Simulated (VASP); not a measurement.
# Sb5P3 (P1) in VASP: further runs, part 3 of 3

VASP 6.6.1. Earlier steps stand in the parts before.

## (4) Single point, revPBE

INCAR

```
PREC = Accurate ; ENCUT = 520
EDIFF = 1E-7 ; ISMEAR = -1
SIGMA = 0.05 ; LREAL = F
LASPH = T ; NELM = 80
ALGO = Fast ; ISIF = 2
LWAVE = F ; LCHARG = T
GGA = RE ; LELF = T
LVHAR = T ; NBANDS = 30
```

KPOINTS

```
Automatic mesh
0
Gamma
  4 3 2
```

POSCAR

```
Sb5P3
1.0
    0.0000000000      3.4326180000      0.0000000000
    0.0000000000      0.0000000000      5.7802740000
    8.4544530000      1.7163090000     -2.8901370000
Sb P
5 3
Direct
    0.1017658540      0.9752360022      0.7938067667
    0.9056577709      0.1845022829      0.2046798297
    0.4974004106      0.5435954395      0.0063102841
    0.7693838265      0.9389432226      0.4476532071
    0.2306706462      0.4865386668      0.5495856444
    0.6733112261      0.7634554341      0.6465460273
    0.3222576683      0.1028261786      0.3447080491
   -0.0147477237      0.2733872473      0.0007436318
```

Potentials or basis: VASP PAW PBE potentials, release 64 (Sb, P).

Started as:

```sh
$ cat potpaw_PBE.64/Sb/POTCAR potpaw_PBE.64/P/POTCAR > POTCAR
$ mpirun -np 1 vasp_std > vasp.out
```

OUTCAR:

```text
PREC = Accurate
   ENCUT = 520
   EDIFF = 1E-7
   ISMEAR = -1
   LREAL = F
   LASPH = T
   NELM = 80
   ISIF = 2
   GGA = RE

 ion  position               nearest neighbor table
   1  0.102  0.975  0.794-   8 2.08   6 2.26   6 2.27   5 2.96   2 3.47   4 3.47   4 3.49   3 3.65
                             3 3.65
   2  0.906  0.185  0.205-   8 2.05   7 2.23   7 2.30   4 2.95   5 3.46   5 3.47   1 3.47   3 3.56
                             3 3.59
   3  0.497  0.544  0.006-   8 2.27   8 2.35   2 3.56   2 3.59   1 3.65   1 3.65
   4  0.769  0.939  0.448-   7 2.29   7 2.30   6 2.31   2 2.95   5 3.43   5 3.47   1 3.47   5 3.47
                             1 3.49   5 3.51
   5  0.231  0.487  0.550-   6 2.29   6 2.34   7 2.38   1 2.96   4 3.43   2 3.46   4 3.47   2 3.47
                             4 3.47   4 3.51
   6  0.673  0.763  0.647-   1 2.26   1 2.27   5 2.29   4 2.31   5 2.34
   7  0.322  0.103  0.345-   2 2.23   4 2.29   4 2.30   2 2.30   5 2.38
   8  0.985  0.273  0.001-   2 2.05   1 2.08   3 2.27   3 2.35

  LATTYP: Found a body centered orthorhombic cell.
 ALAT       =     3.4326180000
 B/A-ratio  =     1.6839257966
 C/A-ratio  =     4.9259503970

  Lattice vectors:

 A1 = (  -8.4544530000,   1.7163090000,   2.8901370000)
 A2 = (  -8.4544530000,  -1.7163090000,  -2.8901370000)
 A3 = (   8.4544530000,  -1.7163090000,   2.8901370000)

Analysis of symmetry for initial positions (statically):
=====================================================================
 Subroutine PRICEL returns:
 Original cell was already a primitive cell.

 Routine SETGRP: Setting up the symmetry group for a
 body centered orthorhombic supercell.

 Subroutine GETGRP returns: Found  1 space group operations
 (whereof  1 operations were pure point group operations)
 out of a pool of  8 trial point group operations.

The static configuration has the point symmetry C_1 .

Analysis of symmetry for dynamics (positions and initial velocities):
=====================================================================
 Subroutine PRICEL returns:
 Original cell was already a primitive cell.

 Routine SETGRP: Setting up the symmetry group for a
 body centered orthorhombic supercell.

 Subroutine GETGRP returns: Found  1 space group operations
 (whereof  1 operations were pure point group operations)
 out of a pool of  8 trial point group operations.

The dynamic configuration has the point symmetry C_1 .

 Subroutine INISYM returns: Found  1 space group operations
 (whereof  1 operations are pure point group operations),
 and found     1 'primitive' translations

----------------------------------------------------------------------------------------

                                     Primitive cell

  volume of cell :     167.7488

  direct lattice vectors                    reciprocal lattice vectors
     0.000000000  3.432618000  0.000000000    -0.059140432  0.291322833  0.000000000
     0.000000000  0.000000000  5.780274000     0.059140432  0.000000000  0.173002179
     8.454453000  1.716309000 -2.890137000     0.118280863  0.000000000  0.000000000

  length of vectors
[... 80 lines left out ...]
  0.000000  0.000000  0.500000      1.000000
  0.250000  0.000000  0.500000      2.000000
  0.500000  0.000000  0.500000      1.000000
  0.000000  0.333333  0.500000      2.000000
  0.250000  0.333333  0.500000      2.000000
  0.500000  0.333333  0.500000      2.000000
 -0.250000  0.333333  0.500000      2.000000
   k-points           NKPTS =     14   k-points in BZ     NKDIM =     14   number of bands    NBANDS=     30
   number of dos      NEDOS =    301   number of ions     NIONS =      8
   total plane-waves  NPLWV =  94080
   dimension x,y,z NGX =    28 NGY =   48 NGZ =   70
   dimension x,y,z NGXF=    56 NGYF=   96 NGZF=  140
   ions per type =               5   3
   NGX,Y,Z   is equivalent  to a cutoff of  13.56, 13.81, 12.79 a.u.
   NGXF,Y,Z  is equivalent  to a cutoff of  27.12, 27.61, 25.58 a.u.
 SYSTEM =  unknown system
   PREC   = accura    normal or accurate (medium, high low for compatibility)
   ISTART =      0    job   : 0-new  1-cont  2-samecut
   ICHARG =      2    charge: 1-file 2-atom 10-const
   ISPIN  =      1    spin polarized calculation?
   LNONCOLLINEAR =      F non collinear calculations
   LSORBIT =      F    spin-orbit coupling
   LASPH  =      T    aspherical Exc in radial PAW
   ENCUT  =  520.0 eV  38.22 Ry    6.18 a.u.   6.38 10.75 16.92*2*pi/ulx,y,z
   NELM   =     80;   NELMIN=  2; NELMDL= -5     # of ELM steps
   EDIFF  = 0.1E-06   stopping-criterion for ELM
   LREAL  =      F    real-space projection
   EDIFFG = 0.1E-05   stopping-criterion for IOM
   NSW    =      0    number of steps for IOM
   IBRION =     -1    ionic relax: 0-MD 1-quasi-New 2-CG
   NFREE  =      0    steps in history (QN), initial steepest desc. (CG)
   ISIF   =      2    stress and relaxation
   ISYM   =      2    0-nonsym 1-usesym 2-fastsym
   POTIM  = 0.5000    time-step for ionic-motion
   TEBEG  =    0.0;   TEEND  =   0.0 temperature during run
   PSTRESS=    0.0 pullay stress
   NELECT =      40.0000    total number of electrons
   NUPDOWN=      -1.0000    fix difference up-down
   EMIN   =  10.00;   EMAX   =-10.00  energy-range for DOS
   EFERMI =   0.00;   METHOD = LEGACY
   ISMEAR =    -1;   SIGMA  =   0.05  broadening in eV -4-tet -1-fermi 0-gaus
   EFERMI_NEDOS =   21; number of points for ismear=-14 and -15
   IALGO  =     68    algorithm
   IMIX   =      4    mixing-type and parameters
     AMIX     =   0.40;   BMIX     =  1.00
     AMIX_MAG =   1.60;   BMIX_MAG =  1.00
  volume/ion in A,a.u.               =      20.97       141.50
  Fermi-wavevector in a.u.,A,eV,Ry     =   1.015177  1.918406 14.021946  1.030584
  Thomas-Fermi vector in A             =   2.148447
   LORBIT       =      0    0 simple, 1 ext, 2 COOP (PROOUT), +10 PAW based schemes
   GGA     = RE    functional components
   LHFCALC =     F    Hartree Fock is set to
   AEXX    =    0.0000 exact exchange contribution
   IVDW    =     0    specifies the selected vdW correction
   LEPSILON=     F    determine dielectric tensor
   LRPA    =     F    only Hartree local field effects (RPA)
 non-spin polarized calculation
 RMM-DIIS sequential band-by-band and
  energy-cutoff  :      520.00
  volume of cell :      167.75
 maximum number of plane-waves:      4548
 NGX is ok and might be reduce to    28
   NGX = 13   NGY = 21   NGZ = 33

 number of electron      40.0000000 magnetization

 Free energy of the ion-electron system (eV)
  ---------------------------------------------------
  ext. energy  EPLUGINS =         0.00000000
  ---------------------------------------------------
  free energy    TOTEN  =       -16.72415154 eV

  energy without entropy =      -16.68360132  energy(sigma->0) =      -16.70387643

 E-fermi :   9.8324     XC(G=0): -10.3368

 val. band max:        9.7564840850   @ k =   0.2500   0.3333   0.5000
 cond. band min:       9.8466101007   @ k =   0.0000   0.0000   0.0000
 fundamental gap:      0.0901260157
 Fermi energy:         9.8323527147

 k-point     1 :       0.0000    0.0000    0.0000
  band No.  band energies     occupation
      1      -7.3638      2.00000
      2      -6.0704      2.00000
      3      -5.9686      2.00000
      4      -1.8752      2.00000
      5      -1.6694      2.00000
      6      -0.1120      2.00000
[... 451 lines left out ...]
     29      13.8774      0.00000
     30      14.4061      0.00000

------------------------ aborting loop because EDIFF is reached ----------------------------------------

  FORCE on cell =-STRESS in cart. coord.  units (eV):
  Direction    XX          YY          ZZ          XY          YZ          ZX
  --------------------------------------------------------------------------------------
  -------------------------------------------------------------------------------------
  Total       64.6567993     60.6985905     52.6554973      0.2919930     -2.1977815     -2.4640119
  in kB      617.5403918    579.7353377    502.9153438      2.7888398    -20.9911236    -23.5339030
  external PRESSURE =     566.7303578 kB  Pullay stress =       0.0000000 kB

 VOLUME and BASIS-vectors are now :
 -----------------------------------------------------------------------------
  energy-cutoff  :      520.00
  volume of cell :      167.75
      direct lattice vectors                 reciprocal lattice vectors
     0.000000000  3.432618000  0.000000000    -0.059140432  0.291322833  0.000000000
     0.000000000  0.000000000  5.780274000     0.059140432  0.000000000  0.173002179
     8.454453000  1.716309000 -2.890137000     0.118280863  0.000000000  0.000000000

 POSITION                                       TOTAL-FORCE (eV/Angst)
 -----------------------------------------------------------------------------------
      6.71120      1.71174      3.34292        -1.762573      0.035622     -1.173966
      1.73046      3.46007      0.47492         3.045876     -0.288370     -1.308445
      0.05335      1.71822      3.12389         0.108797     -0.819779      5.660169
      3.78466      3.40931      4.13357         0.868948      0.105088     -3.591751
      4.64645      1.73506      1.22395        -0.852413     -0.346935     -3.853654
      5.46619      3.42089      2.54438        -0.041462      0.570935     -0.734883
      2.91432      1.69781     -0.40189        -0.111008      0.522776     -0.670334
      0.00629      3.38327      1.57810        -1.256165      0.220662      5.672863
 -----------------------------------------------------------------------------------
    total drift:                                0.000027     -0.000021     -0.000114

  FREE ENERGIE OF THE ION-ELECTRON SYSTEM (eV)
  ---------------------------------------------------
  free  energy   TOTEN  =       -16.7241515387 eV

  energy  without entropy=      -16.6836013211  energy(sigma->0) =      -16.70387643
```

Run time: 64 s. Hardware: 1 thread of Intel Xeon 6975P-C (Granite Rapids), shared host; peak memory 0.31 GiB.

Results:

| Item | Value |
| --- | --- |
| Free energy | -16.7242 eV |
| Pressure | 56.7 GPa |
| Largest force | 5.814 eV/Å |
| Band gap on the k mesh | none (metal or under the smearing width) |

Forces in eV/Å, atoms in the order of the input:
```
Sb  -1.763  0.036 -1.174
Sb   3.046 -0.288 -1.308
Sb   0.109 -0.820  5.660
Sb   0.869  0.105 -3.592
Sb  -0.852 -0.347 -3.854
P   -0.041  0.571 -0.735
P   -0.111  0.523 -0.670
P   -1.256  0.221  5.673
```

Caveat: the k mesh is coarse (spacing up to 0.47 Å⁻¹), so the values aren't converged; the pressure on the cell as given is tens of GPa; the PAW data sets were made with another functional, which shifts forces and pressure a little. Spin-orbit coupling is left out, which matters for the levels of Sb.

## (5) Molecular dynamics, revPBE

INCAR

```
SYSTEM = Sb5P3
PREC = Accurate
ENCUT = 520
EDIFF = 1E-5
ISMEAR = -1
SIGMA = 0.05
LREAL = .False.
LASPH = .True.
NELM = 100
ALGO = Normal
ISIF = 2
LWAVE = .False.
LCHARG = .False.
GGA = RE
IBRION = 0
NSW = 20
POTIM = 1.0
TEBEG = 300.0
TEEND = 300.0
ISYM = 0
NELMIN = 4
RANDOM_SEED = 298886 0 0
MDALGO = 2
SMASS = 0
```

KPOINTS

```
regular mesh
0
Gamma
  4 3 2
  0 0 0
```

POSCAR

```
Sb5P3
1.0
    0.0000000000      3.4326180000      0.0000000000
    0.0000000000      0.0000000000      5.7802740000
    8.4544530000      1.7163090000     -2.8901370000
Sb P
5 3
Direct
    0.1047000000      0.9721000000      0.7906000000
    0.8953000000      0.1815000000      0.2094000000
    0.5000000000      0.5150000000      0.0000000000
    0.7735000000      0.9455000000      0.4530000000
    0.2265000000      0.4925000000      0.5470000000
    0.6809000000      0.7771000000      0.6382000000
    0.3191000000      0.1389000000      0.3618000000
    0.0000000000      0.3110000000      0.0000000000
```

Potentials or basis: VASP PAW PBE potentials, release 64 (Sb, P).

Started as:

```sh
$ cat potpaw_PBE.64/Sb/POTCAR potpaw_PBE.64/P/POTCAR > POTCAR
$ mpirun -np 1 vasp_std > vasp.out
```

OUTCAR:

```text
SYSTEM = Sb5P3
   PREC = Accurate
   ENCUT = 520
   EDIFF = 1E-5
   ISMEAR = -1
   LREAL = .False.
   LASPH = .True.
   NELM = 100
   ISIF = 2
   GGA = RE
   IBRION = 0
   NSW = 20
   POTIM = 1.0
   TEBEG = 300.0
   ISYM = 0
   NELMIN = 4

 ion  position               nearest neighbor table
   1  0.105  0.972  0.791-   8 2.23   6 2.25   6 2.25   5 2.92   4 3.43   4 3.43   3 3.53   3 3.53
                             2 3.54
   2  0.895  0.181  0.209-   8 2.23   7 2.25   7 2.25   4 2.92   5 3.43   5 3.43   3 3.53   3 3.53
                             1 3.54
   3  0.500  0.515  0.000-   8 2.08   8 2.08   2 3.53   1 3.53   2 3.53   1 3.53
   4  0.773  0.946  0.453-   6 2.17   7 2.33   7 2.33   2 2.92   1 3.43   1 3.43   5 3.45   5 3.45
                             5 3.45   5 3.45
   5  0.227  0.492  0.547-   7 2.17   6 2.33   6 2.33   1 2.92   2 3.43   2 3.43   4 3.45   4 3.45
                             4 3.45   4 3.45
[... 332 lines left out ...]
 number of electron      39.9999999 magnetization

------------------------ aborting loop because EDIFF is reached ----------------------------------------
[... 99 lines left out ...]
--------------------------------------- Ionic step       20  -------------------------------------------

 number of electron      39.9999999 magnetization

 Free energy of the ion-electron system (eV)
  ---------------------------------------------------
  ext. energy  EPLUGINS =         0.00000000
  ---------------------------------------------------
  free energy    TOTEN  =       -16.57929216 eV

  energy without entropy =      -16.53418207  energy(sigma->0) =      -16.55673712

 E-fermi :   9.8255     XC(G=0): -10.3163

 val. band max:        9.8039529927   @ k =   0.0000   0.0000   0.0000
 cond. band min:       9.8295601282   @ k =   0.0000   0.0000   0.0000
 fundamental gap:      0.0256071355
 Fermi energy:         9.8254989501

 k-point     1 :       0.0000    0.0000    0.0000
  band No.  band energies     occupation
      1      -7.4516      2.00000
      2      -6.1527      2.00000
      3      -6.0700      2.00000
      4      -1.8212      2.00000
      5      -1.7786      2.00000
      6      -0.3874      2.00000
[... 422 lines left out ...]
  ENERGY OF THE ELECTRON-ION-THERMOSTAT SYSTEM (eV)
  ---------------------------------------------------
% ion-electron   TOTEN  =       -16.579292  see above
  kinetic energy EKIN   =         0.212503
  kin. lattice  EKIN_LAT=         0.000000  (temperature  234.86 K)
  nose potential ES     =         1.084561
  nose kinetic   EPS    =         0.722841
  ---------------------------------------------------
  total energy   ETOTAL =       -14.559387 eV
```

Run time: 4.4 min. Hardware: 1 thread of Intel Xeon 6975P-C (Granite Rapids), shared host; peak memory 0.38 GiB.

The path:
```csv
step,potential energy change (eV),largest force (eV/Å),pressure (GPa),volume (Å³),temperature (K)
1,0.0000,12.0477,62.59,167.75,307
2,-0.0351,11.9641,62.51,167.75,338
3,-0.0932,11.8414,62.38,167.75,401
4,-0.1725,11.6790,62.21,167.75,483
5,-0.2707,11.4784,61.98,167.75,576
6,-0.3840,11.2431,61.72,167.75,668
7,-0.5081,10.9782,61.42,167.75,747
8,-0.6378,10.6926,61.10,167.75,798
9,-0.7683,10.3929,60.77,167.75,813
10,-0.8952,10.0899,60.45,167.75,791
11,-1.0154,9.7924,60.13,167.75,738
12,-1.1268,9.5083,59.82,167.75,666
13,-1.2289,9.2436,59.54,167.75,586
14,-1.3219,9.0016,59.27,167.75,508
15,-1.4067,8.7840,59.02,167.75,437
16,-1.4845,8.5902,58.79,167.75,377
17,-1.5563,8.4191,58.58,167.75,327
18,-1.6234,8.2688,58.38,167.75,288
19,-1.6866,8.1370,58.19,167.75,258
20,-1.7469,8.0215,58.00,167.75,235
```

Caveat: the k mesh is coarse (spacing up to 0.47 Å⁻¹), so the values aren't converged; the PAW data sets were made with another functional, which shifts forces and pressure a little. The run has no spin-orbit coupling, so splittings on Sb are missing.
